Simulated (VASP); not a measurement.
# HfRu (Pm-3m) in VASP: single point with r2SCAN

Aim: the single point of HfRu with r2SCAN.

All numbers are computed with VASP 6.6.1; they aren't measurements. Logs are shortened: lines on timing, memory, paths and dates and some standing lists are left out, and cuts for length are marked.

## (1) The cell of the first run

Symmetry: Pm-3m, No. 221, cubic system. The conventional cell has a = 3.222 Å, b = 3.222 Å, c = 3.222 Å, α = 90.00°, β = 90.00°, γ = 90.00°. Ru (site symmetry m-3m) has 8 Hf at 2.79 Å and 6 Ru at 3.22 Å within 3.7 Å. Hf (site symmetry m-3m) has 8 Ru at 2.79 Å and 6 Hf at 3.22 Å within 3.7 Å.

## (2) Single point, r2SCAN

POSCAR reads:

```
HfRu
1.0
    3.2215390000      0.0000000000      0.0000000000
    0.0000000000      3.2215390000      0.0000000000
    0.0000000000      0.0000000000      3.2215390000
Ru Hf
1 1
Direct
    0.5000000000      0.5000000000      0.5000000000
    0.0000000000      0.0000000000      0.0000000000
```

INCAR.step1 reads:

```
PREC     = Accurate       # precision mode
ENCUT    = 550            # plane-wave cutoff, eV
ISMEAR   = -1             # smearing method
SIGMA    = 0.1            # smearing width, eV
LREAL    = False          # projectors in reciprocal space
LASPH    = True           # aspherical terms in the spheres
NELM     = 120            # most SCF steps
NBANDS   = 19             # bands
GGA      = PE             # functional
ALGO     = Normal         # electronic algorithm
EDIFF    = 1E-5           # SCF threshold, eV
LWAVE    = True           # write WAVECAR
LCHARG   = False          # write CHGCAR
GGA_COMPAT= False
```

INCAR.step2 reads:

```
PREC     = Accurate       # precision mode
ENCUT    = 550            # plane-wave cutoff, eV
EDIFF    = 1E-6           # SCF threshold, eV
ISMEAR   = -1             # smearing method
SIGMA    = 0.1            # smearing width, eV
LREAL    = False          # projectors in reciprocal space
LASPH    = True           # aspherical terms in the spheres
NELM     = 120            # most SCF steps
ALGO     = Normal         # electronic algorithm
ISIF     = 2              # what is computed and relaxed
LWAVE    = False          # write WAVECAR
LCHARG   = False          # write CHGCAR
METAGGA  = R2SCAN         # meta-GGA
LMIXTAU  = True         
NBANDS   = 19             # bands
ISTART   = 1            
GGA_COMPAT= False
```

KPOINTS reads:

```
regular mesh
0
Gamma
  10 10 10
```

Potentials or basis: VASP PAW PBE potentials, release 64 (Ru_pv, Hf_pv).

Started as:

```console
$ cat potpaw_PBE.64/Ru_pv/POTCAR potpaw_PBE.64/Hf_pv/POTCAR > POTCAR
$ cp INCAR.step1 INCAR
$ mpirun -np 1 vasp_std > vasp.out
$ cp INCAR.step2 INCAR
$ mpirun -np 1 vasp_std > vasp.out
```

OUTCAR:

```text
PREC = Accurate
   ENCUT = 550
   EDIFF = 1E-6
   ISMEAR = -1
   LREAL = False
   LASPH = True
   NELM = 120
   ISIF = 2
   METAGGA = R2SCAN
   ISTART = 1

 ion  position               nearest neighbor table
   1  0.500  0.500  0.500-   2 2.79   2 2.79   2 2.79   2 2.79   2 2.79   2 2.79   2 2.79   2 2.79

   2  0.000  0.000  0.000-   1 2.79   1 2.79   1 2.79   1 2.79   1 2.79   1 2.79   1 2.79   1 2.79

  LATTYP: Found a simple cubic cell.
 ALAT       =     3.2215390000

  Lattice vectors:

 A1 = (   3.2215390000,   0.0000000000,   0.0000000000)
 A2 = (   0.0000000000,   3.2215390000,   0.0000000000)
 A3 = (   0.0000000000,   0.0000000000,   3.2215390000)

Analysis of symmetry for initial positions (statically):
=====================================================================
 Subroutine PRICEL returns:
 Original cell was already a primitive cell.

 Routine SETGRP: Setting up the symmetry group for a
 simple cubic supercell.

 Subroutine GETGRP returns: Found 48 space group operations
 (whereof 48 operations were pure point group operations)
 out of a pool of 48 trial point group operations.

The static configuration has the point symmetry O_h .

Analysis of symmetry for dynamics (positions and initial velocities):
=====================================================================
 Subroutine PRICEL returns:
 Original cell was already a primitive cell.

 Routine SETGRP: Setting up the symmetry group for a
 simple cubic supercell.

 Subroutine GETGRP returns: Found 48 space group operations
 (whereof 48 operations were pure point group operations)
 out of a pool of 48 trial point group operations.

The dynamic configuration has the point symmetry O_h .

 Subroutine INISYM returns: Found 48 space group operations
 (whereof 48 operations are pure point group operations),
 and found     1 'primitive' translations

----------------------------------------------------------------------------------------

                                     Primitive cell

  volume of cell :      33.4341

  direct lattice vectors                    reciprocal lattice vectors
     3.221539000  0.000000000  0.000000000     0.310410645  0.000000000  0.000000000
     0.000000000  3.221539000  0.000000000     0.000000000  0.310410645  0.000000000
     0.000000000  0.000000000  3.221539000     0.000000000  0.000000000  0.310410645

  length of vectors
     3.221539000  3.221539000  3.221539000     0.310410645  0.310410645  0.310410645

  position of ions in fractional coordinates (direct lattice)
     0.500000000  0.500000000  0.500000000
     0.000000000  0.000000000  0.000000000

  ion indices of the primitive-cell ions
   primitive index   ion index
                 1           1
                 2           2

----------------------------------------------------------------------------------------

 KPOINTS: regular mesh

Automatic generation of k-mesh.
 Grid dimensions read from file:
 generate k-points for:   10   10   10

 Generating k-lattice:

  Cartesian coordinates                     Fractional coordinates (reciprocal lattice)
     0.031041065  0.000000000  0.000000000     0.100000000  0.000000000  0.000000000
     0.000000000  0.031041065  0.000000000     0.000000000  0.100000000  0.000000000
     0.000000000  0.000000000  0.031041065     0.000000000  0.000000000  0.100000000

  Length of vectors
     0.031041065  0.031041065  0.031041065

  Shift w.r.t. Gamma in fractional coordinates (k-lattice)
     0.000000000  0.000000000  0.000000000

 Subroutine IBZKPT returns following result:
 ===========================================

 Found     56 irreducible k-points:

 Following reciprocal coordinates:
            Coordinates               Weight
  0.000000  0.000000  0.000000      1.000000
  0.100000  0.000000  0.000000      6.000000
  0.200000  0.000000  0.000000      6.000000
  0.300000  0.000000  0.000000      6.000000
  0.400000  0.000000  0.000000      6.000000
  0.500000  0.000000  0.000000      3.000000
[... 16 lines left out ...]
  0.200000  0.100000  0.100000     24.000000
  0.300000  0.100000  0.100000     24.000000
 [... further k-points ...]
   k-points           NKPTS =     56   k-points in BZ     NKDIM =     56   number of bands    NBANDS=     19
   number of dos      NEDOS =    301   number of ions     NIONS =      2
   total plane-waves  NPLWV =  21952
   dimension x,y,z NGX =    28 NGY =   28 NGZ =   28
   dimension x,y,z NGXF=    56 NGYF=   56 NGZF=   56
   ions per type =               1   1
   NGX,Y,Z   is equivalent  to a cutoff of  14.45, 14.45, 14.45 a.u.
   NGXF,Y,Z  is equivalent  to a cutoff of  28.90, 28.90, 28.90 a.u.
 SYSTEM =  unknown system
   PREC   = accura    normal or accurate (medium, high low for compatibility)
   ISTART =      1    job   : 0-new  1-cont  2-samecut
   ICHARG =      0    charge: 1-file 2-atom 10-const
   ISPIN  =      1    spin polarized calculation?
   LNONCOLLINEAR =      F non collinear calculations
   LSORBIT =      F    spin-orbit coupling
   LASPH  =      T    aspherical Exc in radial PAW
   ENCUT  =  550.0 eV  40.42 Ry    6.36 a.u.   6.16  6.16  6.16*2*pi/ulx,y,z
   NELM   =    120;   NELMIN=  2; NELMDL=  0     # of ELM steps
   EDIFF  = 0.1E-05   stopping-criterion for ELM
   LREAL  =      F    real-space projection
   EDIFFG = 0.1E-04   stopping-criterion for IOM
   NSW    =      0    number of steps for IOM
   IBRION =     -1    ionic relax: 0-MD 1-quasi-New 2-CG
   NFREE  =      0    steps in history (QN), initial steepest desc. (CG)
   ISIF   =      2    stress and relaxation
   ISYM   =      2    0-nonsym 1-usesym 2-fastsym
   POTIM  = 0.5000    time-step for ionic-motion
   TEBEG  =    0.0;   TEEND  =   0.0 temperature during run
   PSTRESS=    0.0 pullay stress
   NELECT =      24.0000    total number of electrons
   NUPDOWN=      -1.0000    fix difference up-down
   EMIN   =  10.00;   EMAX   =-10.00  energy-range for DOS
   EFERMI =   0.00;   METHOD = LEGACY
   ISMEAR =    -1;   SIGMA  =   0.10  broadening in eV -4-tet -1-fermi 0-gaus
   EFERMI_NEDOS =   21; number of points for ismear=-14 and -15
   IALGO  =     38    algorithm
   IMIX   =      4    mixing-type and parameters
     AMIX     =   0.40;   BMIX     =  1.00
     AMIX_MAG =   1.60;   BMIX_MAG =  1.00
  volume/ion in A,a.u.               =      16.72       112.81
  Fermi-wavevector in a.u.,A,eV,Ry     =   1.465824  2.770006 29.234025  2.148640
  Thomas-Fermi vector in A             =   2.581635
   LORBIT       =      0    0 simple, 1 ext, 2 COOP (PROOUT), +10 PAW based schemes
   METAGGA = R2SCAN    functional components
   LHFCALC =     F    Hartree Fock is set to
   AEXX    =    0.0000 exact exchange contribution
   IVDW    =     0    specifies the selected vdW correction
   LEPSILON=     F    determine dielectric tensor
   LRPA    =     F    only Hartree local field effects (RPA)
 non-spin polarized calculation
  energy-cutoff  :      550.00
  volume of cell :       33.43
 maximum number of plane-waves:       996
 NGX is ok and might be reduce to    28
   NGX = 13   NGY = 13   NGZ = 13

 number of electron      24.0000004 magnetization

 Free energy of the ion-electron system (eV)
  ---------------------------------------------------
  ext. energy  EPLUGINS =         0.00000000
  ---------------------------------------------------
  free energy    TOTEN  =       -72.38816064 eV

  energy without entropy =      -72.37364313  energy(sigma->0) =      -72.38090189

 E-fermi :   8.6699     XC(G=0): -13.8548

 val. band max:        8.6010983226   @ k =   0.4000   0.1000   0.0000
 cond. band min:       8.6821397144   @ k =   0.5000   0.1000   0.1000
 fundamental gap:      0.0810413918
 Fermi energy:         8.6698790408

 k-point     1 :       0.0000    0.0000    0.0000
  band No.  band energies     occupation
      1     -35.4308      2.00000
      2     -35.4308      2.00000
      3     -35.4308      2.00000
      4     -23.0394      2.00000
      5     -23.0394      2.00000
      6     -23.0394      2.00000
[... 11 lines left out ...]
     18      17.4471      0.00000
     19      17.4471      0.00000

 k-point     2 :       0.1000    0.0000    0.0000
  band No.  band energies     occupation
      1     -35.4398      2.00000
      2     -35.4295      2.00000
      3     -35.4295      2.00000
      4     -23.0814      2.00000
      5     -23.0385      2.00000
      6     -23.0385      2.00000
[... 11 lines left out ...]
     18      16.8064      0.00000
     19      17.8256      0.00000

 k-point     3 :       0.2000    0.0000    0.0000
  band No.  band energies     occupation
      1     -35.4632      2.00000
      2     -35.4259      2.00000
      3     -35.4259      2.00000
      4     -23.1898      2.00000
      5     -23.0363      2.00000
      6     -23.0363      2.00000
[... 11 lines left out ...]
     18      15.5569      0.00000
     19      17.8257      0.00000

 k-point     4 :       0.3000    0.0000    0.0000
  band No.  band energies     occupation
      1     -35.4920      2.00000
      2     -35.4216      2.00000
      3     -35.4216      2.00000
      4     -23.3209      2.00000
      5     -23.0334      2.00000
      6     -23.0334      2.00000
[... 11 lines left out ...]
     18      14.8086      0.00000
     19      17.8257      0.00000

 k-point     5 :       0.4000    0.0000    0.0000
  band No.  band energies     occupation
      1     -35.5153      2.00000
      2     -35.4180      2.00000
      3     -35.4180      2.00000
      4     -23.4249      2.00000
      5     -23.0311      2.00000
      6     -23.0311      2.00000
[... 11 lines left out ...]
     18      14.9750      0.00000
     19      17.8256      0.00000

 k-point     6 :       0.5000    0.0000    0.0000
  band No.  band energies     occupation
      1     -35.5242      2.00000
      2     -35.4167      2.00000
      3     -35.4167      2.00000
      4     -23.4641      2.00000
      5     -23.0303      2.00000
      6     -23.0303      2.00000
[... 11 lines left out ...]
     18      15.2358      0.00000
     19      17.8256      0.00000

 k-point     7 :       0.1000    0.1000    0.0000
  band No.  band energies     occupation
      1     -35.4402      2.00000
      2     -35.4371      2.00000
      3     -35.4282      2.00000
      4     -23.0873      2.00000
      5     -23.0719      2.00000
      6     -23.0374      2.00000
[... 11 lines left out ...]
     18      17.3445      0.00000
     19      17.8910      0.00000

 k-point     8 :       0.2000    0.1000    0.0000
  band No.  band energies     occupation
      1     -35.4627      2.00000
      2     -35.4353      2.00000
      3     -35.4247      2.00000
      4     -23.1872      2.00000
      5     -23.0737      2.00000
      6     -23.0343      2.00000
[... 256 lines left out ...]
 k-point    20 :       0.5000    0.4000    0.0000
  band No.  band energies     occupation
      1     -35.5287      2.00000
      2     -35.5185      2.00000
      3     -35.4076      2.00000
      4     -23.3748      2.00000
      5     -23.3343      2.00000
      6     -22.9915      2.00000
[... 11 lines left out ...]
     18      15.1574      0.00000
     19      17.9212      0.00000

 k-point    21 :       0.5000    0.5000    0.0000
  band No.  band energies     occupation
      1     -35.5292      2.00000
      2     -35.5292      2.00000
      3     -35.4067      2.00000
      4     -23.3654      2.00000
      5     -23.3654      2.00000
      6     -22.9873      2.00000
[... 11 lines left out ...]
     18      15.0708      0.00000
     19      17.8252      0.00000

 k-point    22 :       0.1000    0.1000    0.1000
  band No.  band energies     occupation
      1     -35.4388      2.00000
      2     -35.4388      2.00000
      3     -35.4348      2.00000
      4     -23.0908      2.00000
      5     -23.0712      2.00000
      6     -23.0712      2.00000
[... 11 lines left out ...]
     18      17.8395      0.00000
     19      18.4551      0.00000

 k-point    23 :       0.2000    0.1000    0.1000
  band No.  band energies     occupation
      1     -35.4621      2.00000
      2     -35.4351      2.00000
      3     -35.4334      2.00000
      4     -23.1840      2.00000
      5     -23.0742      2.00000
      6     -23.0691      2.00000
[... 11 lines left out ...]
     18      17.1482      0.00000
     19      17.8258      0.00000

 k-point    24 :       0.3000    0.1000    0.1000
  band No.  band energies     occupation
      1     -35.4917      2.00000
      2     -35.4306      2.00000
      3     -35.4305      2.00000
      4     -23.3091      2.00000
      5     -23.0667      2.00000
      6     -23.0655      2.00000
[... 11 lines left out ...]
     18      15.9298      0.00000
     19      17.8256      0.00000

 [... further k-points ...]

------------------------ aborting loop because EDIFF is reached ----------------------------------------

  FORCE on cell =-STRESS in cart. coord.  units (eV):
  Direction    XX          YY          ZZ          XY          YZ          ZX
  --------------------------------------------------------------------------------------
  -------------------------------------------------------------------------------------
  Total        0.1157122      0.1157122      0.1157122     -0.0000000     -0.0000000      0.0000000
  in kB        5.5449731      5.5449731      5.5449731     -0.0000000     -0.0000000      0.0000000
  external PRESSURE =       5.5449731 kB  Pullay stress =       0.0000000 kB

 VOLUME and BASIS-vectors are now :
 -----------------------------------------------------------------------------
  energy-cutoff  :      550.00
  volume of cell :       33.43
      direct lattice vectors                 reciprocal lattice vectors
     3.221539000  0.000000000  0.000000000     0.310410645  0.000000000  0.000000000
     0.000000000  3.221539000  0.000000000     0.000000000  0.310410645  0.000000000
     0.000000000  0.000000000  3.221539000     0.000000000  0.000000000  0.310410645

 POSITION                                       TOTAL-FORCE (eV/Angst)
 -----------------------------------------------------------------------------------
      1.61077      1.61077      1.61077         0.000000      0.000000      0.000000
      0.00000      0.00000      0.00000         0.000000      0.000000      0.000000
 -----------------------------------------------------------------------------------
    total drift:                                0.000000      0.000000      0.000000

  FREE ENERGIE OF THE ION-ELECTRON SYSTEM (eV)
  ---------------------------------------------------
  free  energy   TOTEN  =       -72.3881606422 eV

  energy  without entropy=      -72.3736431315  energy(sigma->0) =      -72.38090189
```

It took 3 min on 1 thread of Intel Xeon (Emerald Rapids), shared host; peak memory 0.19 GiB.

What came out:

* Free energy: -72.3882 eV
* Pressure: 0.6 GPa
* Band gap on the k mesh: zero (bands 12 and 13 overlap by 1.76 eV)

Caveat: the PAW data sets were made with another functional, which shifts forces and pressure a little; spin-orbit coupling is left out, which moves the levels of the heavy elements.

The gap in the log of VASP goes by the Fermi energy; the results here count the filled bands.